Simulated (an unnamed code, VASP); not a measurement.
# Mo2CO2 in two plane-wave programs, part 2 of 2

Wanted: the spread between two codes on one cell, functional and k mesh. Of the first pair: The structure shown is the start of the unnamed-code relaxation below; VASP solves that cell, so the two are compared at the walk's first step.

VASP 6.6.1 and the unnamed code.

So far: Starting point; the unnamed code: relaxation, LDA.

## Step 3: VASP: single point, LDA, start cell, pair 1

Level of this step: LDA, no spin polarisation; plane waves and PAW (C, Mo_sv, O) (VASP).

The same cell, functional (in two slightly different forms), mesh and smearing now go to VASP, with its own data sets.

Lines of VASP's logs that name or quote its potential files are left out.

INCAR

```
SYSTEM = Mo2CO2
PREC = Accurate
ENCUT = 520
EDIFF = 1E-06
NELM = 120
ISMEAR = 1
SIGMA = 0.15
LREAL = .FALSE.
ALGO = Normal
GGA = CA
NBANDS = 54
LASPH = .TRUE.
LORBIT = 11
LWAVE = .FALSE.
LCHARG = .FALSE.
ISIF = 2
LDIPOL = .TRUE.
IDIPOL = 3
DIPOL = 0.5 0.5 0.307
LVHAR = .TRUE.
GGA_COMPAT = .FALSE.
NELMDL = -8
KPAR = 2
```

POSCAR

```
Mo2CO2
1.0
    3.0473600000      0.0000000000      0.0000000000
    0.0000000000      5.2781830000      0.0000000000
    0.0000000000      0.0000000000     32.6000000000
C Mo O
2 4 4
Direct
    0.0000000000      0.0035665683      0.3091335583
    0.5000000000      0.4964335265      0.3043633742
    0.0000000000      0.3455764986      0.3406421472
    0.5000000000      0.8210901365      0.3408498466
    0.5000000000      0.1544234067      0.2728547853
    0.0000000000      0.6789097688      0.2726470859
    0.5000000000      0.1682215262      0.3725077301
    0.0000000000      0.6651118387      0.3759218405
    0.0000000000      0.3317785685      0.2409892025
    0.5000000000      0.8348882561      0.2375750920
```

KPOINTS

```
Automatic mesh
0
Gamma
12 8 1
0 0 0
```

Potentials, in the order of the species: C, Mo_sv and O (LDA family, release 64).

The run is started by

```console
$ mpirun -np 2 vasp_std
```

Numbers of over 12 decimals in the logs are rounded to 6 here.

The log of the run:

```text
[banner, memory and clock lines left out]
running    2 mpi-ranks, on    1 nodes
 distrk:  each k-point on    1 cores,    2 groups
 distr:  one band on    1 cores,    1 groups

 POSCAR found type information on POSCAR C MoO
 POSCAR found :  3 types and      10 ions
 LDA part: xc-table for (Slater(with rela. corr.)+CA(PZ))
 , standard interpolation
 POSCAR, INCAR and KPOINTS ok, starting setup
 FFT: planning ... GRIDC
 FFT: planning ... GRID_SOFT
 FFT: planning ... GRID
 WAVECAR not read
 entering main loop
       N       E                     dE             d eps       ncg     rms          rms(c)
DAV:   1     0.862589880220E+03    0.86259E+03   -0.48453E+04  4988   0.134E+03
DAV:   2    -0.372702246716E+02   -0.89986E+03   -0.88531E+03  4812   0.369E+02
DAV:   3    -0.117731892548E+03   -0.80462E+02   -0.78699E+02  4316   0.104E+02
DAV:   4    -0.120988559418E+03   -0.32567E+01   -0.32259E+01  4750   0.201E+01
DAV:   5    -0.121064167871E+03   -0.75608E-01   -0.75408E-01  4472   0.288E+00
DAV:   6    -0.121066900035E+03   -0.27322E-02   -0.27298E-02  4748   0.526E-01
DAV:   7    -0.121066991231E+03   -0.91196E-04   -0.91182E-04  4346   0.895E-02
DAV:   8    -0.121066995627E+03   -0.43966E-05   -0.43962E-05  4002   0.188E-02    0.762E+01
DAV:   9    -0.103130475807E+03    0.17937E+02   -0.13301E+02  4102   0.532E+01    0.149E+01
DAV:  10    -0.102363750204E+03    0.76673E+00   -0.27757E+01  4238   0.265E+01    0.172E+01
DAV:  11    -0.101156923547E+03    0.12068E+01   -0.48477E+00  4382   0.129E+01    0.340E+00
DAV:  12    -0.101190182800E+03   -0.33259E-01   -0.61029E-01  4174   0.321E+00    0.105E+00
DAV:  13    -0.101172482844E+03    0.17700E-01   -0.61952E-02  4596   0.120E+00    0.359E-01
DAV:  14    -0.101173246194E+03   -0.76335E-03   -0.20403E-02  4560   0.665E-01    0.215E-01
[...]
DAV:  22    -0.101173967283E+03   -0.59674E-04   -0.24217E-06  2914   0.774E-03    0.179E-03
DAV:  23    -0.101174035972E+03   -0.68688E-04   -0.17871E-06  2670   0.396E-03    0.248E-03
DAV:  24    -0.101174051118E+03   -0.15146E-04   -0.44439E-07  2424   0.241E-03    0.978E-04
DAV:  25    -0.101174060089E+03   -0.89708E-05   -0.22575E-07  2100   0.175E-03    0.387E-04
DAV:  26    -0.101174066180E+03   -0.60911E-05   -0.14954E-07  2148   0.108E-03    0.466E-04
DAV:  27    -0.101174068406E+03   -0.22263E-05   -0.57408E-08  2016   0.680E-04    0.242E-04
DAV:  28    -0.101174070081E+03   -0.16749E-05   -0.86924E-08  2100   0.807E-04    0.293E-04
DAV:  29    -0.101174070550E+03   -0.46883E-06   -0.30432E-08  1980   0.442E-04
   1 F= -.10117407E+03 E0= -.10117486E+03  d E =0.237003E-02
```

OUTCAR, selected parts (step 3):

```text
ion  position               nearest neighbor table
   1  0.000  0.004  0.309-   3 2.08   4 2.08   4 2.08   6 2.09   5 2.09   5 2.09
   2  0.500  0.496  0.304-   5 2.08   6 2.08   6 2.08   4 2.09   3 2.09   3 2.09
   3  0.000  0.346  0.341-   8 2.04   7 2.07   7 2.07   1 2.08   2 2.09   2 2.09   6 2.83   5 2.87
                             5 2.87   4 2.94   4 2.94   4 3.16   4 3.16
   4  0.500  0.821  0.341-   8 2.08   8 2.08   1 2.08   1 2.08   2 2.09   7 2.10   6 2.80   6 2.80
                             5 2.83   3 2.94   3 2.94   3 3.16   3 3.16
   5  0.500  0.154  0.273-  10 2.04   9 2.07   9 2.07   2 2.08   1 2.09   1 2.09   4 2.83   3 2.87
                             3 2.87   6 2.94   6 2.94   6 3.16   6 3.16
   6  0.000  0.679  0.273-  10 2.08  10 2.08   2 2.08   2 2.08   1 2.09   9 2.10   4 2.80   4 2.80
                             3 2.83   5 2.94   5 2.94   5 3.16   5 3.16
   7  0.500  0.168  0.373-   3 2.07   3 2.07   4 2.10
   8  0.000  0.665  0.376-   3 2.04   4 2.08   4 2.08
   9  0.000  0.332  0.241-   5 2.07   5 2.07   6 2.10
  10  0.500  0.835  0.238-   5 2.04   6 2.08   6 2.08

  LATTYP: Found a simple orthorhombic cell.
 ALAT       =     3.0473600000
 B/A-ratio  =     1.7320510212
 C/A-ratio  =    10.6977843117

 Subroutine GETGRP returns: Found  4 space group operations
 (whereof  2 operations were pure point group operations)

The static configuration has the point symmetry C_1h.
 The point group associated with its full space group is C_2h.

 Found     35 irreducible k-points:

   k-points           NKPTS =     35   k-points in BZ     NKDIM =     35   number of bands    NBANDS=     54

   dimension x,y,z NGX =    24 NGY =   40 NGZ =  250
   dimension x,y,z NGXF=    48 NGYF=   80 NGZF=  500

   ENCUT  =  520.0 eV  38.22 Ry    6.18 a.u.   5.67  9.81 60.61*2*pi/ulx,y,z

   NELECT =      88.0000    total number of electrons

 k-points in reciprocal lattice and weights: Automatic mesh
   0.00000000  0.00000000  0.00000000       0.010
   0.08333333  0.00000000  0.00000000       0.021
   0.16666667  0.00000000  0.00000000       0.021
   0.25000000  0.00000000  0.00000000       0.021
   0.33333333  0.00000000  0.00000000       0.021
   0.41666667  0.00000000  0.00000000       0.021
   0.50000000  0.00000000  0.00000000       0.010
   0.00000000  0.12500000  0.00000000       0.021
   0.08333333  0.12500000  0.00000000       0.042
[...]
0.41666667  0.50000000  0.00000000       0.021
   0.50000000  0.50000000  0.00000000       0.010

 dipolmoment           0.000000      0.000000      0.000001 electrons x Angstroem

 average (electrostatic) potential at core
       1 -62.8720       2 -62.8720       3 -86.4297       4 -86.3826       5 -86.4297
       6 -86.3826       7 -80.0611       8 -80.3485       9 -80.0611      10 -80.3485

 E-fermi :  -3.3339

 k-point     1 :       0.0000    0.0000    0.0000
  band No.  band energies     occupation
    ...
     40      -5.6499      2.00000
     41      -5.6285      2.00000
     42      -5.6061      2.00000
     43      -5.3913      2.00000
     44      -3.9227      2.00000
     45      -3.0193     -0.01153
     46      -2.9511     -0.00183
     47      -2.9470     -0.00161
     48      -2.8879     -0.00022
     49      -1.8917     -0.00000
    ...

 k-point     2 :       0.0833    0.0000    0.0000
  band No.  band energies     occupation
    ...
     40      -5.7763      2.00000
     41      -5.2052      2.00000
     42      -5.1043      2.00000
     43      -5.0228      2.00000
     44      -3.9267      2.00000
     45      -3.0183     -0.01125
     46      -3.0099     -0.00921
     47      -2.8781     -0.00015
     48      -2.8344     -0.00003
     49      -1.8324     -0.00000
    ...

 k-point     3 :       0.1667    0.0000    0.0000
  band No.  band energies     occupation
    ...
     40      -5.6360      2.00000
     41      -5.0699      2.00000
     42      -4.7939      2.00000
     43      -4.6240      2.00000
     44      -3.6091      2.02626
     45      -3.2238      0.05743
     46      -3.1981     -0.02470
     47      -2.6648     -0.00000
     48      -2.5725     -0.00000
     49      -1.8126     -0.00000
    ...

  Total       -0.6588813      1.2861864      1.7869969      0.0000000      0.6616812      0.0000000
  in kB       -2.0132234      3.9299649      5.4602004      0.0000000      2.0217784      0.0000000
  external PRESSURE =       2.4589806 kB  Pullay stress =       0.0000000 kB

  energy-cutoff  :      520.00
  volume of cell :      524.36
      direct lattice vectors                 reciprocal lattice vectors
     3.047360000  0.000000000  0.000000000     0.328152893  0.000000000  0.000000000
     0.000000000  5.278183000  0.000000000     0.000000000  0.189459138  0.000000000
     0.000000000  0.000000000 32.600000000     0.000000000  0.000000000  0.030674847

 POSITION                                       TOTAL-FORCE (eV/Angst)
 -----------------------------------------------------------------------------------
      0.00000      0.01883     10.07775         0.000000     -0.010867     -0.039031
      1.52368      2.62027      9.92225         0.000000      0.010867      0.039031
      0.00000      1.82402     11.10493         0.000000      0.145055      0.167126
      1.52368      4.33386     11.11170         0.000000     -0.003244      0.304580
      1.52368      0.81508      8.89507         0.000000     -0.145055     -0.167126
      0.00000      3.58341      8.88830         0.000000      0.003244     -0.304580
      1.52368      0.88790     12.14375         0.000000      0.036409      0.099152
      0.00000      3.51058     12.25505         0.000000      0.043888      0.101730
      0.00000      1.75119      7.85625         0.000000     -0.036409     -0.099152
      1.52368      4.40669      7.74495         0.000000     -0.043888     -0.101730
 -----------------------------------------------------------------------------------
    total drift:                                0.000000      0.003153     -0.000074

  FREE ENERGIE OF THE ION-ELECTRON SYSTEM (eV)
  ---------------------------------------------------
  free  energy   TOTEN  =      -101.1740705498 eV

  energy  without entropy=     -101.1764405781  energy(sigma->0) =     -101.17486056

 vacuum level on the upper side and lower side of the slab         3.268         3.268

 total charge
# of ion       s       p       d       tot
------------------------------------------
    1        0.893   1.652   0.000   2.544
    2        0.893   1.652   0.000   2.544
    3        2.320   6.293   3.927  12.540
    4        2.316   6.287   3.947  12.550
    5        2.320   6.293   3.927  12.540
    6        2.316   6.287   3.947  12.550
    7        1.561   3.409   0.000   4.970
    8        1.566   3.398   0.000   4.964
    9        1.561   3.409   0.000   4.970
   10        1.566   3.398   0.000   4.964
--------------------------------------------------
tot         17.309  42.078  15.748  75.135

[... 3 further parts left out ...]
```

The run ends at a pressure of 0.25 GPa, with forces up to 0.30 eV/Å.

## Step 4: Comparison

Known differences besides the potentials themselves: the two LDA forms differ slightly; the unnamed code cuts the interaction across the vacuum, VASP repeats the sheet with a dipole correction (LDIPOL); the cutoff is 420 eV in the unnamed code and 520 eV in VASP; VASP's log shows a relativistic correction to its local exchange, the unnamed code's none. Total energies have different zeros and are not compared.

Forces (eV/Å; atoms numbered as in POSCAR):

| atom | unnamed code x, y, z | VASP x, y, z |
| --- | --- | --- |
| C1 | 0.000, -0.017, -0.048 | 0.000, -0.011, -0.039 |
| C2 | 0.000, 0.017, 0.048 | 0.000, 0.011, 0.039 |
| Mo3 | 0.000, 0.165, 0.121 | 0.000, 0.145, 0.167 |
| Mo4 | 0.000, -0.022, 0.243 | 0.000, -0.003, 0.305 |
| Mo5 | 0.000, -0.165, -0.121 | 0.000, -0.145, -0.167 |
| Mo6 | 0.000, 0.022, -0.243 | 0.000, 0.003, -0.305 |
| O7 | 0.000, 0.043, 0.036 | 0.000, 0.036, 0.099 |
| O8 | 0.000, 0.035, 0.025 | 0.000, 0.044, 0.102 |
| O9 | 0.000, -0.043, -0.036 | 0.000, -0.036, -0.099 |
| O10 | 0.000, -0.035, -0.025 | 0.000, -0.044, -0.102 |

The forces differ by 34 meV/Å r.m.s., which is 31.8 % of the r.m.s. force of 0.105 eV/Å (both taken over all components). Where the cell holds vacuum, a pressure given here is an average over it and none of the material.

## Step 5: unnamed code: relaxation, LDA

This run makes the geometry at which the two programs are then compared.

The structure compared here is the end of the unnamed-code relaxation.

This is the run of step 2 again, met here at its other cell.

## Step 6: VASP: single point, LDA, relaxed cell, pair 2

The same cell, functional (in two slightly different forms), mesh and smearing now go to VASP, with its own data sets.

INCAR is that of step 3.

POSCAR

```
Mo2CO2
1.0
    2.9573855303      0.0000000000      0.0000000000
    0.0000000000      5.0472221382      0.0000000000
    0.0000000000      0.0000000000     32.6000000000
C Mo O
2 4 4
Direct
    0.0000000000      0.0040460396      0.3099170718
    0.5000000000      0.4959539604      0.3035798607
    0.0000000000      0.3906888038      0.3445974099
    0.5000000000      0.8182268830      0.3478967487
    0.5000000000      0.1093111962      0.2688995226
    0.0000000000      0.6817731170      0.2656001838
    0.5000000000      0.1875010371      0.3747624427
    0.0000000000      0.7035882342      0.3859810844
    0.0000000000      0.3124989629      0.2387344898
    0.5000000000      0.7964117658      0.2275158481
```

KPOINTS is that of step 3.

The run is started by

```console
$ mpirun -np 2 vasp_std
```

The log of the run:

```text
[... set-up lines as in an earlier step ...]
 entering main loop
       N       E                     dE             d eps       ncg     rms          rms(c)
DAV:   1     0.857884262751E+03    0.85788E+03   -0.49139E+04  4972   0.135E+03
DAV:   2    -0.422140822355E+02   -0.90010E+03   -0.88594E+03  4798   0.377E+02
DAV:   3    -0.116634136760E+03   -0.74420E+02   -0.73101E+02  4308   0.103E+02
DAV:   4    -0.119496427354E+03   -0.28623E+01   -0.28436E+01  4828   0.193E+01
[...]
DAV:  27    -0.101399960548E+03   -0.27938E-05   -0.80602E-08  2292   0.668E-04    0.220E-04
DAV:  28    -0.101399962266E+03   -0.17184E-05   -0.54913E-08  2238   0.550E-04    0.130E-04
DAV:  29    -0.101399962998E+03   -0.73250E-06   -0.27982E-08  2202   0.364E-04
   1 F= -.10139996E+03 E0= -.10140166E+03  d E =0.508589E-02
```

Parts of OUTCAR (step 6):

```text
  Total        1.1584541      1.0890671      0.7460242      0.0000000     -0.0002588      0.0000000
  in kB        3.8142701      3.5858099      2.4563233      0.0000000     -0.0008520      0.0000000
  external PRESSURE =       3.2854678 kB  Pullay stress =       0.0000000 kB

 POSITION                                       TOTAL-FORCE (eV/Angst)
 -----------------------------------------------------------------------------------
      0.00000      0.02042     10.10330         0.000000      0.007480      0.035132
      1.47869      2.50319      9.89670         0.000000     -0.007480     -0.035132
      0.00000      1.97189     11.23388         0.000000     -0.071426     -0.001199
      1.47869      4.12977     11.34143         0.000000      0.062431     -0.010456
      1.47869      0.55172      8.76612         0.000000      0.071426      0.001199
      0.00000      3.44106      8.65857         0.000000     -0.062431      0.010456
      1.47869      0.94636     12.21726         0.000000     -0.006131      0.060164
      0.00000      3.55117     12.58298         0.000000      0.006371      0.123524
      0.00000      1.57725      7.78274         0.000000      0.006131     -0.060164
      1.47869      4.01967      7.41702         0.000000     -0.006371     -0.123524
 -----------------------------------------------------------------------------------
    total drift:                                0.000000      0.000004      0.000232

  FREE ENERGIE OF THE ION-ELECTRON SYSTEM (eV)
  ---------------------------------------------------
  free  energy   TOTEN  =      -101.3999629984 eV

  energy  without entropy=     -101.4050488901  energy(sigma->0) =     -101.40165830

[... 1 part as in an earlier step ...]

[... 2 further parts left out ...]
[key lines of the parts left out:]
E-fermi :  -3.6221
```

The run ends at a pressure of 0.33 GPa, with forces up to 0.12 eV/Å.

## Step 7: Side by side

Forces (eV/Å; atoms numbered as in POSCAR):

| atom | unnamed code x, y, z | VASP x, y, z |
| --- | --- | --- |
| C1 | 0.000, 0.000, 0.000 | 0.000, 0.007, 0.035 |
| C2 | 0.000, 0.000, 0.000 | 0.000, -0.007, -0.035 |
| Mo3 | 0.000, 0.000, 0.000 | 0.000, -0.071, -0.001 |
| Mo4 | 0.000, 0.000, 0.000 | 0.000, 0.062, -0.010 |
| Mo5 | 0.000, 0.000, 0.000 | 0.000, 0.071, 0.001 |
| Mo6 | 0.000, 0.000, 0.000 | 0.000, -0.062, 0.010 |
| O7 | 0.000, 0.000, 0.000 | 0.000, -0.006, 0.060 |
| O8 | 0.000, 0.000, 0.000 | 0.000, 0.006, 0.124 |
| O9 | 0.000, 0.000, 0.000 | 0.000, 0.006, -0.060 |
| O10 | 0.000, 0.000, 0.000 | 0.000, -0.006, -0.124 |

The forces differ by 44 meV/Å r.m.s., where the r.m.s. force is 0.000 eV/Å in the unnamed code and 0.044 eV/Å in VASP: the atoms lie near their places of rest in the unnamed code, so a percentage would say little (all taken over all components). Where the cell holds vacuum, a pressure given here is an average over it and none of the material.

## Step 8: Outcome

| Item | Value |
| --- | --- |
| r.m.s. force difference (single point, LDA, start cell, pair 1) | 34 meV/Å |
| r.m.s. force difference (single point, LDA, relaxed cell, pair 2) | 44 meV/Å |

**Reading.** The r.m.s. force difference is 44 meV/Å (single point, LDA, relaxed cell, pair 2), beyond the 12 meV/Å picked in this series as the mark of a large difference. What causes the difference of the single point, LDA, start cell, pair 1 pair stays open here. What causes the difference of the single point, LDA, relaxed cell, pair 2 pair stays open here. Such differences can come from data sets, numerical settings and the points named under the comparisons, not from the functional's error against experiment.

[Lines on the potential files, build, host, timing and source positions are cut from VASP's logs without a mark.]

[Logs are printed without paths, hosts, clocks, repeated set-up lines and the standing remarks that a program may print on its own settings, such as how far it seeks lower states.]

[Hosts, paths, dates, database ids (printed as entryN), source tags and the programs' standing remarks are cut or masked in the printed files.]

[VASP runs that did not converge can be left out without a line of their own.]
